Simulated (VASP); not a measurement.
# LaP (Pm-3m) in VASP: further runs, part 2 of 2

VASP 6.6.1. Earlier steps stand in the parts before.

## 3. Single point, PBEsol

This run uses another cell than the first one, of 20.51 Å³/atom.

INCAR reads:

```
PREC = Accurate
ENCUT = 500
EDIFF = 1E-6
ISMEAR = 0
SIGMA = 0.1
LREAL = False
LASPH = True
NELM = 200
ALGO = Normal
ISIF = 2
LWAVE = False
LCHARG = True
GGA = PS
LELF = True
LVHAR = True
NBANDS = 15
GGA_COMPAT = False
LMAXMIX = 6
```

KPOINTS reads:

```
regular mesh
0
Gamma
  12 12 12
```

POSCAR reads:

```
LaP
1.0
    3.4490262262      0.0000000000      0.0000000000
    0.0000000000      3.4490262262      0.0000000000
    0.0000000000      0.0000000000      3.4490262262
La P
1 1
Direct
    0.0000000000      0.0000000000      0.0000000000
    0.5000000000      0.5000000000      0.5000000000
```

Potentials or basis: VASP PAW PBE potentials, release 64 (La, P).

Started as:

```sh
$ cat potpaw_PBE.64/La/POTCAR potpaw_PBE.64/P/POTCAR > POTCAR
$ mpirun -np 1 vasp_std > vasp.out
```

OUTCAR:

```text
PREC = Accurate
   ENCUT = 500
   EDIFF = 1E-6
   ISMEAR = 0
   LREAL = False
   LASPH = True
   NELM = 200
   ISIF = 2
   GGA = PS

 ion  position               nearest neighbor table
   1  0.000  0.000  0.000-   2 2.99   2 2.99   2 2.99   2 2.99   2 2.99   2 2.99   2 2.99   2 2.99

   2  0.500  0.500  0.500-   1 2.99   1 2.99   1 2.99   1 2.99   1 2.99   1 2.99   1 2.99   1 2.99

  LATTYP: Found a simple cubic cell.
 ALAT       =     3.4490262262

  Lattice vectors:

 A1 = (   3.4490262262,   0.0000000000,   0.0000000000)
 A2 = (   0.0000000000,   3.4490262262,   0.0000000000)
 A3 = (   0.0000000000,   0.0000000000,   3.4490262262)

Analysis of symmetry for initial positions (statically):
=====================================================================
 Subroutine PRICEL returns:
 Original cell was already a primitive cell.

 Routine SETGRP: Setting up the symmetry group for a
 simple cubic supercell.

 Subroutine GETGRP returns: Found 48 space group operations
 (whereof 48 operations were pure point group operations)
 out of a pool of 48 trial point group operations.

The static configuration has the point symmetry O_h .

[... 177 lines left out ...]
      8      10.6562      0.00000
      9      10.6562      0.00000
     10      10.6562      0.00000
     11      13.1403      0.00000
     12      13.1403      0.00000
     13      13.1403      0.00000
     14      13.5947      0.00000
[... 401 lines left out ...]
      2      -6.5107      2.00000
      3      -6.1163      2.00000
      4      -4.6958      2.00000
      5       1.0499      2.00000
      6       7.4767      2.00000
      7       8.5982      2.00000
      8      10.0333      1.96074
      9      11.1184      0.00000
     10      12.8110      0.00000
     11      12.8225      0.00000
     12      13.0076      0.00000
     13      13.1125      0.00000
     14      13.4339      0.00000
     15      13.5948      0.00000

 [... further k-points ...]

------------------------ aborting loop because EDIFF is reached ----------------------------------------

  FORCE on cell =-STRESS in cart. coord.  units (eV):
  Direction    XX          YY          ZZ          XY          YZ          ZX
  --------------------------------------------------------------------------------------
  -------------------------------------------------------------------------------------
  Total        3.0763297      3.0763297      3.0763297      0.0000000      0.0000000      0.0000000
  in kB      120.1306895    120.1306895    120.1306895      0.0000000      0.0000000      0.0000000
  external PRESSURE =     120.1306895 kB  Pullay stress =       0.0000000 kB

 VOLUME and BASIS-vectors are now :
 -----------------------------------------------------------------------------
  energy-cutoff  :      500.00
  volume of cell :       41.03
      direct lattice vectors                 reciprocal lattice vectors
     3.449026226  0.000000000  0.000000000     0.289936908  0.000000000  0.000000000
     0.000000000  3.449026226  0.000000000     0.000000000  0.289936908  0.000000000
     0.000000000  0.000000000  3.449026226     0.000000000  0.000000000  0.289936908

 POSITION                                       TOTAL-FORCE (eV/Angst)
 -----------------------------------------------------------------------------------
      0.00000      0.00000      0.00000         0.000000      0.000000      0.000000
      1.72451      1.72451      1.72451         0.000000      0.000000      0.000000
 -----------------------------------------------------------------------------------
    total drift:                               -0.000000      0.000000      0.000000

  FREE ENERGIE OF THE ION-ELECTRON SYSTEM (eV)
  ---------------------------------------------------
  free  energy   TOTEN  =       -13.3959565447 eV

  energy  without entropy=      -13.3908278061  energy(sigma->0) =      -13.39339218
```

OSZICAR:

```text
N       E                     dE             d eps       ncg     rms          rms(c)
DAV:   1     0.114300029924E+03    0.11430E+03   -0.56480E+03  2592   0.144E+03
DAV:   2    -0.182718693201E+01   -0.11613E+03   -0.10401E+03  2974   0.212E+02
DAV:   3    -0.131009545577E+02   -0.11274E+02   -0.10738E+02  3715   0.920E+01
DAV:   4    -0.135926557428E+02   -0.49170E+00   -0.48682E+00  4288   0.161E+01
DAV:   5    -0.136149080781E+02   -0.22252E-01   -0.22242E-01  3591   0.291E+00    0.490E+00
DAV:   6    -0.134253126490E+02    0.18960E+00   -0.60177E-01  4276   0.459E+00    0.307E+00
DAV:   7    -0.134012335926E+02    0.24079E-01   -0.28894E-02  4175   0.161E+00    0.148E+00
DAV:   8    -0.133957960179E+02    0.54376E-02   -0.88749E-03  3745   0.102E+00    0.194E-01
DAV:   9    -0.133958639593E+02   -0.67941E-04   -0.18178E-03  4498   0.493E-01    0.714E-02
DAV:  10    -0.133959040353E+02   -0.40076E-04   -0.28374E-04  4399   0.146E-01    0.404E-02
DAV:  11    -0.133959489140E+02   -0.44879E-04   -0.20809E-04  3517   0.104E-01    0.118E-02
DAV:  12    -0.133959536481E+02   -0.47341E-05   -0.36369E-05  4664   0.371E-02    0.111E-02
DAV:  13    -0.133959560488E+02   -0.24007E-05   -0.86278E-06  3325   0.204E-02    0.854E-03
DAV:  14    -0.133959565447E+02   -0.49590E-06   -0.46194E-06  3676   0.127E-02
   1 F= -.13395957E+02 E0= -.13393392E+02  d E =-.512874E-02
```

Wall time 77 s (1 thread of Intel Xeon 8481C, shared host); peak memory 0.21 GiB.

What came out:

```yaml
Free_energy: -13.3960 eV
Pressure: 12.0 GPa
Band_gap_on_the_k_mesh: zero (bands 8 and 9 overlap by 0.84 eV)
```

Levels at points of the mesh, in eV from the Fermi level:
```tsv
k point	band 5	band 6	band 7	band 8	band 9	band 10	band 11	band 12
(0.00, 0.00, 0.00)	-10.49	-1.22	-1.22	0.48	0.48	0.48	2.96	2.96
(0.50, 0.00, 0.00)	-8.10	-4.44	-1.02	-1.02	0.15	1.82	2.80	2.95
(0.50, 0.50, 0.00)	-9.57	-1.64	-1.64	0.12	0.41	2.48	2.48	2.95
(0.50, 0.50, 0.50)	-8.05	-4.66	-4.66	-4.66	3.07	3.07	3.07	3.48
```

Caveat: the cell stands under pressure; the PAW data sets were made with another functional, which shifts forces and pressure a little; spin-orbit coupling is left out, which moves the levels of the heavy elements.
